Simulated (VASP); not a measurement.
# FeIrO (P-6m2) in VASP: further runs

The runs below take FeIrO through relaxation of cell and atoms, relaxation of the atoms, with PBE, LDA.

Everything below comes from runs of VASP 6.6.1. Logs are shortened: lines on timing, memory, paths and dates and some standing lists are left out, and cuts for length are marked.

### 1 The crystal as given

Symmetry: P-6m2, No. 187, hexagonal system. The conventional cell has a = 3.584 Å, b = 3.584 Å, c = 3.078 Å, α = 90.00°, β = 90.00°, γ = 120.00°. Fe (site symmetry -6m2) has 3 Ir at 2.07 Å as nearest neighbours. Ir (site symmetry -6m2) is surrounded by 3 Fe at 2.07 Å. O (site symmetry -6m2) is surrounded by 6 Ir at 2.58 Å and 6 Fe at 2.58 Å.

The cell was built by a generator and needn't be a form met in nature.

### 2 Relaxation of cell and atoms, PBE, collinear spin, ferromagnetic start

INCAR reads:

```
SYSTEM = FeIrO
  PREC = Accurate
  ENCUT = 600
  EDIFF = 1E-6
  ISMEAR = 0
  SIGMA = 0.05
  LREAL = .False.
  LASPH = .True.
  NELM = 120
  ALGO = Fast
  ISIF = 3
  LWAVE = .False.
  LCHARG = .False.
  ISPIN = 2
  MAGMOM = 3 0.6 0
  LORBIT = 11
  LMAXMIX = 4
  GGA = PE
  IBRION = 2
  NSW = 60
  EDIFFG = -0.02
```

KPOINTS reads:

```
regular mesh
0
Gamma
  9 9 9
  0 0 0
```

POSCAR reads:

```
FeIrO
1.0
    3.5837536200      0.0000000000      0.0000000000
   -1.7918768100      3.1036216700      0.0000000000
    0.0000000000      0.0000000000      3.0776525900
Fe Ir O
1 1 1
Direct
    0.0000000000      0.0000000000      0.5000000000
    0.3333333300      0.6666666700      0.5000000000
    0.6666666700      0.3333333300      0.0000000000
```

Potentials or basis: VASP PAW PBE potentials, release 64 (Fe, Ir, O).

The run is started by

```console
cat potpaw_PBE.64/Fe/POTCAR potpaw_PBE.64/Ir/POTCAR potpaw_PBE.64/O/POTCAR > POTCAR
mpirun -np 1 vasp_std > vasp.out
```

OUTCAR:

```text
SYSTEM = FeIrO
   PREC = Accurate
   ENCUT = 600
   EDIFF = 1E-6
   ISMEAR = 0
   LREAL = .False.
   LASPH = .True.
   NELM = 120
   ISIF = 3
   ISPIN = 2
   LORBIT = 11
   GGA = PE
   IBRION = 2
   NSW = 60
   EDIFFG = -0.02

 ion  position               nearest neighbor table
   1  0.000  0.000  0.500-   2 2.07   2 2.07   2 2.07
   2  0.333  0.667  0.500-   1 2.07   1 2.07   1 2.07   3 2.58   3 2.58   3 2.58   3 2.58   3 2.58
                             3 2.58
   3  0.667  0.333  0.000-   2 2.58   2 2.58   2 2.58   2 2.58   2 2.58   2 2.58

  LATTYP: Found a hexagonal cell.
 ALAT       =     3.5837536200
 C/A-ratio  =     0.8587790670

  Lattice vectors:

 A1 = (   3.5837536200,   0.0000000000,   0.0000000000)
 A2 = (  -1.7918768100,   3.1036216700,   0.0000000000)
 A3 = (   0.0000000000,   0.0000000000,   3.0776525900)

Analysis of symmetry for initial positions (statically):
=====================================================================
 Subroutine PRICEL returns:
 Original cell was already a primitive cell.

 Routine SETGRP: Setting up the symmetry group for a
 hexagonal supercell.

 Subroutine GETGRP returns: Found 12 space group operations
 (whereof 12 operations were pure point group operations)
 out of a pool of 24 trial point group operations.

The static configuration has the point symmetry D_3h.

Analysis of symmetry for dynamics (positions and initial velocities):
=====================================================================
 Subroutine PRICEL returns:
 Original cell was already a primitive cell.

 Routine SETGRP: Setting up the symmetry group for a
 hexagonal supercell.

 Subroutine GETGRP returns: Found 12 space group operations
 (whereof 12 operations were pure point group operations)
 out of a pool of 24 trial point group operations.

The dynamic configuration has the point symmetry D_3h.

Analysis of structural, dynamic, and magnetic symmetry:
=====================================================================
 Subroutine PRICEL returns:
 Original cell was already a primitive cell.

 Routine SETGRP: Setting up the symmetry group for a
 hexagonal supercell.

 Subroutine GETGRP returns: Found 12 space group operations
 (whereof 12 operations were pure point group operations)
 out of a pool of 24 trial point group operations.

The overall configuration has the point symmetry D_3h.
[... 124 lines left out ...]
  Thomas-Fermi vector in A             =   2.553337
   LORBIT       =     11    0 simple, 1 ext, 2 COOP (PROOUT), +10 PAW based schemes
   GGA     = PE    functional components
   LHFCALC =     F    Hartree Fock is set to
   AEXX    =    0.0000 exact exchange contribution
   IVDW    =     0    specifies the selected vdW correction
   LEPSILON=     F    determine dielectric tensor
   LRPA    =     F    only Hartree local field effects (RPA)
 conjugate gradient relaxation of ions
 spin polarized calculation
 RMM-DIIS sequential band-by-band and
 Gauss-broadening in eV      SIGMA  =   0.05
  energy-cutoff  :      600.00
  volume of cell :       34.23
 maximum number of plane-waves:      1171
 NGX is ok and might be reduce to    30
   NGX = 15   NGY = 15   NGZ = 13

--------------------------------------- Ionic step        1  -------------------------------------------

 number of electron      23.0000000 magnetization       0.6095788

 Free energy of the ion-electron system (eV)
  ---------------------------------------------------
  ext. energy  EPLUGINS =         0.00000000
  ---------------------------------------------------
  free energy    TOTEN  =       -17.37866223 eV

  energy without entropy =      -17.37503217  energy(sigma->0) =      -17.37684720

------------------------ aborting loop because EDIFF is reached ----------------------------------------

  FORCE on cell =-STRESS in cart. coord.  units (eV):
  Direction    XX          YY          ZZ          XY          YZ          ZX
  --------------------------------------------------------------------------------------
  -------------------------------------------------------------------------------------
  Total       13.9180855     13.9180854     -2.1240629      0.0000000      0.0000000      0.0000000
  in kB      651.4237187    651.4237162    -99.4148893      0.0000000      0.0000000      0.0000000
  external PRESSURE =     401.1441819 kB  Pullay stress =       0.0000000 kB
[... 24 lines left out ...]
--------------------------------------- Ionic step        2  -------------------------------------------

 number of electron      23.0000000 magnetization       5.0854001

 E-fermi :   2.8164     XC(G=0): -10.9395

 val. band max:        2.8099362503   @ k =   0.3333   0.3333   0.1111
 cond. band min:       2.8222029951   @ k =   0.3333  -0.0000   0.1111
 fundamental gap:      0.0122667448
 Fermi energy:         2.8163505029

 spin component 1

 k-point     1 :       0.0000    0.0000    0.0000
  band No.  band energies     occupation
      1     -14.2084      1.00000
      2      -1.9116      1.00000
      3      -0.9542      1.00000
      4      -0.9542      1.00000
      5      -0.8797      1.00000
      6      -0.0305      1.00000
[... 1176 lines left out ...]
--------------------------------------- Ionic step        8  -------------------------------------------

 number of electron      23.0000007 magnetization       2.7596957

 Free energy of the ion-electron system (eV)
  ---------------------------------------------------
  ext. energy  EPLUGINS =         0.00000000
  ---------------------------------------------------
  free energy    TOTEN  =       -19.35476679 eV

  energy without entropy =      -19.35057930  energy(sigma->0) =      -19.35267304

 E-fermi :   5.7886     XC(G=0): -12.4825

 val. band max:        5.7853339105   @ k =   0.3333  -0.0000   0.3333
 cond. band min:       5.7896673159   @ k =   0.2222   0.2222   0.0000
 fundamental gap:      0.0043334053
 Fermi energy:         5.7885793424

 spin component 1

 k-point     1 :       0.0000    0.0000    0.0000
  band No.  band energies     occupation
      1     -12.1711      1.00000
      2      -0.0836      1.00000
      3       0.5942      1.00000
      4       0.5942      1.00000
      5       1.2474      1.00000
      6       2.6009      1.00000
[... 985 lines left out ...]
  FREE ENERGIE OF THE ION-ELECTRON SYSTEM (eV)
  ---------------------------------------------------
  free  energy   TOTEN  =       -19.3547667858 eV

  energy  without entropy=      -19.3505792990  energy(sigma->0) =      -19.35267304

 reached required accuracy - stopping structural energy minimisation

 total charge

# of ion       s       p       d       tot
------------------------------------------
    1        0.462   0.407   6.214   7.082
    2        0.689   0.449   7.055   8.193
    3        1.627   3.130   0.000   4.757
--------------------------------------------------
tot          2.778   3.985  13.269  20.031

 magnetization (x)

# of ion       s       p       d       tot
------------------------------------------
    1        0.015   0.016   2.498   2.530
    2       -0.039   0.003   0.064   0.029
    3        0.003   0.098   0.000   0.101
--------------------------------------------------
tot         -0.021   0.118   2.563   2.659
```

OSZICAR:

```text
N       E                     dE             d eps       ncg     rms          rms(c)
DAV:   1     0.206218760413E+03    0.20622E+03   -0.12126E+04  4080   0.169E+03
DAV:   2     0.433078016953E+00   -0.20579E+03   -0.19508E+03  4175   0.374E+02
DAV:   3    -0.194363936618E+02   -0.19869E+02   -0.19181E+02  4862   0.124E+02
DAV:   4    -0.201171040199E+02   -0.68071E+00   -0.67626E+00  4550   0.246E+01
[... 110 lines left out ...]
RMM:   6    -0.193548021427E+02    0.13443E-03   -0.28451E-04  4164   0.168E-01    0.911E-02
RMM:   7    -0.193547649744E+02    0.37168E-04   -0.15020E-04  4090   0.144E-01    0.369E-02
RMM:   8    -0.193547645592E+02    0.41524E-06   -0.36348E-05  4146   0.541E-02    0.156E-02
RMM:   9    -0.193547661623E+02   -0.16031E-05   -0.96002E-06  3906   0.276E-02    0.838E-03
RMM:  10    -0.193547667858E+02   -0.62347E-06   -0.22721E-06  2758   0.149E-02
   8 F= -.19354767E+02 E0= -.19352673E+02  d E =-.522183E-02  mag=     2.7597
```

CONTCAR:

```text
FeIrO
   1.00000000000000
     4.0604586245090140   -0.0000000000000000    0.0000000000000000
    -2.0302293122545070    3.5164603117367470    0.0000000000000000
     0.0000000000000000   -0.0000000000000000    2.6152952336710382
  Fe              Ir              O
     1     1     1
Direct
     0.0000000000000000    0.0000000000000000    0.5000000000000000
     0.3333333300000021    0.6666666699999979    0.5000000000000000
     0.6666666699999979    0.3333333300000021    0.0000000000000000

  0.00000000E+00  0.00000000E+00  0.00000000E+00
  0.00000000E+00  0.00000000E+00  0.00000000E+00
  0.00000000E+00  0.00000000E+00  0.00000000E+00
```

Run time: 8.5 min. Hardware: 1 thread of Intel Xeon Platinum 8375C at 2.90GHz (Ice Lake), shared host; peak memory 0.27 GiB.

Results:

* Free energy: -19.3548 eV
* Relaxed volume: 12.45 Å³/atom
* Relaxed cell: a = 4.060 Å, b = 4.060 Å, c = 2.615 Å, α = 90.00°, β = 90.00°, γ = 120.00°
* Space group after relaxing (to 0.05 Å): P-6m2 (No. 187)
* Energy gained by relaxing: 658.7 meV/atom
* Ionic steps: 8
* Pressure after relaxing: 0.0 GPa
* Band gap on the k mesh: none (metal or under the smearing width)
* Net moment: 2.76 μB per cell
* Site moments: Fe +2.53; Ir +0.03; O +0.10 μB
* Valence electrons inside the program's atomic spheres: Fe 7.08; Ir 8.19; O 4.76

Stress tensor (GPa, compression positive):
```
-0.03  0.00  0.00
 0.00 -0.03  0.00
 0.00  0.00  0.18
```

The path:
```csv
step,energy change (eV),largest force (eV/Å),pressure (GPa),volume (Å³)
1,0.0000,0.0000,40.11,34.23
2,-0.8271,0.0000,-22.16,49.52
3,-1.4658,0.0000,-8.87,42.26
4,-1.8839,0.0000,-6.97,39.41
5,-1.9708,0.0000,-1.87,37.79
6,-1.9709,0.0000,-2.40,37.90
7,-1.9738,0.0000,1.74,36.98
8,-1.9761,0.0000,0.04,37.34
```

Final structure:
```
Fe Ir O
1.0
     4.06046    0.00000    0.00000
    -2.03023    3.51646    0.00000
     0.00000    0.00000    2.61530
Fe Ir O
1 1 1
Direct
  0.00000 0.00000 0.50000
  0.33333 0.66667 0.50000
  0.66667 0.33333 0.00000
```

Levels at points of the mesh, in eV from the Fermi level:
Spin up:
| k point | band 11 | band 12 | band 13 | band 14 | band 15 | band 16 |
| --- | --- | --- | --- | --- | --- | --- |
| (0.00, 0.00, 0.00) | -0.75 | -0.07 | -0.07 | 0.25 | 0.25 | 6.33 |
Spin down:
```csv
k point,band 7,band 8,band 9,band 10,band 11,band 12,band 13,band 14
"(0.00, 0.00, 0.00)",-1.90,-1.56,-0.68,-0.55,-0.55,0.92,0.92,1.44
```

Caveat: a cell with one magnetic atom can't hold antiferromagnetic order, which such compounds often take; semilocal functionals often make such compounds metallic where correlation or magnetic order opens a gap, which also shifts bond lengths. Spin-orbit coupling is left out, which matters for the levels of Ir.

### 3 Relaxation of the atoms, LDA, collinear spin, ferromagnetic start

INCAR reads:

```
SYSTEM = FeIrO
PREC     = Accurate       ! precision mode
ENCUT    = 520            ! plane-wave cutoff, eV
EDIFF    = 1E-6           ! SCF threshold, eV
ISMEAR   = 0              ! smearing method
SIGMA    = 0.05           ! smearing width, eV
LREAL    = .False.        ! projectors in reciprocal space
LASPH    = .True.         ! aspherical terms in the spheres
NELM     = 150            ! most SCF steps
ALGO     = Fast           ! electronic algorithm
ISIF     = 2              ! what is computed and relaxed
LWAVE    = .False.        ! write WAVECAR
LCHARG   = .False.        ! write CHGCAR
ISPIN    = 2              ! spin polarisation
MAGMOM   = 3 0.6 0        ! initial moments
LORBIT   = 11             ! projections on sites
LMAXMIX  = 4              ! l up to which the mixer works
IBRION   = 2              ! ionic algorithm
NSW      = 40             ! ionic steps
EDIFFG   = -0.005         ! ionic threshold
```

KPOINTS is that of step 2.

POSCAR is that of step 2.

Potentials or basis: VASP PAW LDA potentials, release 64 (Fe, Ir, O).

The run is started by

```console
cat potpaw_LDA.64/Fe/POTCAR potpaw_LDA.64/Ir/POTCAR potpaw_LDA.64/O/POTCAR > POTCAR
mpirun -np 1 vasp_std > vasp.out
```

OUTCAR:

```text
SYSTEM = FeIrO
   PREC = Accurate
   ENCUT = 520
   EDIFF = 1E-6
   ISMEAR = 0
   LREAL = .False.
   LASPH = .True.
   NELM = 150
   ISIF = 2
   ISPIN = 2
   LORBIT = 11
   IBRION = 2
   NSW = 40
   EDIFFG = -0.005

 ion  position               nearest neighbor table
   1  0.000  0.000  0.500-   2 2.07   2 2.07   2 2.07
   2  0.333  0.667  0.500-   1 2.07   1 2.07   1 2.07   3 2.58   3 2.58   3 2.58   3 2.58   3 2.58
                             3 2.58
   3  0.667  0.333  0.000-   2 2.58   2 2.58   2 2.58   2 2.58   2 2.58   2 2.58

  LATTYP: Found a hexagonal cell.
 ALAT       =     3.5837536200
 C/A-ratio  =     0.8587790670

  Lattice vectors:

 A1 = (   3.5837536200,   0.0000000000,   0.0000000000)
 A2 = (  -1.7918768100,   3.1036216700,   0.0000000000)
 A3 = (   0.0000000000,   0.0000000000,   3.0776525900)

Analysis of symmetry for initial positions (statically):
=====================================================================
[... 1168 lines left out ...]

  FORCE on cell =-STRESS in cart. coord.  units (eV):
  Direction    XX          YY          ZZ          XY          YZ          ZX
  --------------------------------------------------------------------------------------
  -------------------------------------------------------------------------------------
  Total        9.8727391      9.8727391     -4.9013098      0.0000000      0.0000000      0.0000000
  in kB      462.0848487    462.0848470   -229.4014841      0.0000000      0.0000000      0.0000000
  external PRESSURE =     231.5894038 kB  Pullay stress =       0.0000000 kB

 VOLUME and BASIS-vectors are now :
 -----------------------------------------------------------------------------
  energy-cutoff  :      520.00
  volume of cell :       34.23
      direct lattice vectors                 reciprocal lattice vectors
     3.583753620  0.000000000  0.000000000     0.279037039  0.161102110  0.000000000
    -1.791876810  3.103621670  0.000000000     0.000000000  0.322204220  0.000000000
     0.000000000  0.000000000  3.077652590     0.000000000  0.000000000  0.324922963

 POSITION                                       TOTAL-FORCE (eV/Angst)
 -----------------------------------------------------------------------------------
      0.00000      0.00000      1.53883         0.000000     -0.000000      0.000000
     -0.00000      2.06908      1.53883        -0.000000      0.000000      0.000000
      1.79188      1.03454      0.00000         0.000000      0.000000      0.000000
 -----------------------------------------------------------------------------------
    total drift:                               -0.000020      0.000011      0.000000

  FREE ENERGIE OF THE ION-ELECTRON SYSTEM (eV)
  ---------------------------------------------------
  free  energy   TOTEN  =       -21.0070748576 eV

  energy  without entropy=      -21.0021228519  energy(sigma->0) =      -21.00459885

 reached required accuracy - stopping structural energy minimisation

 total charge

# of ion       s       p       d       tot
------------------------------------------
    1        0.543   0.578   6.719   7.840
    2        0.735   0.512   7.284   8.530
    3        1.619   3.159   0.000   4.778
--------------------------------------------------
tot          2.896   4.249  14.003  21.148

 magnetization (x)

# of ion       s       p       d       tot
------------------------------------------
    1        0.000   0.000   0.001   0.001
    2       -0.000  -0.000   0.000   0.000
    3       -0.000   0.000   0.000   0.000
--------------------------------------------------
tot          0.000   0.000   0.001   0.001
```

CONTCAR:

```text
FeIrO
   1.00000000000000
     3.5837536200000000    0.0000000000000000    0.0000000000000000
    -1.7918768100000000    3.1036216699999999    0.0000000000000000
     0.0000000000000000    0.0000000000000000    3.0776525900000000
  Fe              Ir              O
     1     1     1
Direct
     0.0000000000000000    0.0000000000000000    0.5000000000000000
     0.3333333300000021    0.6666666699999979    0.5000000000000000
     0.6666666699999979    0.3333333300000021    0.0000000000000000

  0.00000000E+00  0.00000000E+00  0.00000000E+00
  0.00000000E+00  0.00000000E+00  0.00000000E+00
  0.00000000E+00  0.00000000E+00  0.00000000E+00
```

Wall time 67 s (1 thread of Intel Xeon Platinum 8375C at 2.90GHz (Ice Lake), shared host); peak memory 0.19 GiB.

What came out:

* Free energy: -21.0071 eV
* Pressure after relaxing: 23.2 GPa
* Band gap on the k mesh: none (metal or under the smearing width)
* Net moment: 0.00 μB per cell
* Valence electrons inside the program's atomic spheres: Fe 7.84; Ir 8.53; O 4.78

Final structure:
```
CELL_PARAMETERS angstrom
3.58375 0.00000 0.00000
-1.79188 3.10362 0.00000
0.00000 0.00000 3.07765
ATOMIC_POSITIONS crystal
Fe 0.00000 0.00000 0.50000
Ir 0.33333 0.66667 0.50000
O 0.66667 0.33333 0.00000
```

Levels at points of the mesh, in eV from the Fermi level:
Spin up:
```csv
k point,band 9,band 10,band 11,band 12,band 13,band 14,band 15,band 16
"(0.00, 0.00, 0.00)",-2.57,-2.57,-0.69,-0.45,-0.45,0.26,0.26,9.39
```
Spin down:
| k point | band 10 | band 11 | band 12 | band 13 | band 14 | band 15 |
| --- | --- | --- | --- | --- | --- | --- |
| (0.00, 0.00, 0.00) | -2.57 | -0.69 | -0.44 | -0.44 | 0.26 | 0.26 |

Caveat: the starting moments collapsed, and a magnetic state may lie lower; the relaxation stopped at its first step, so nothing moved; semilocal functionals often make such compounds metallic where correlation or magnetic order opens a gap, which also shifts bond lengths.
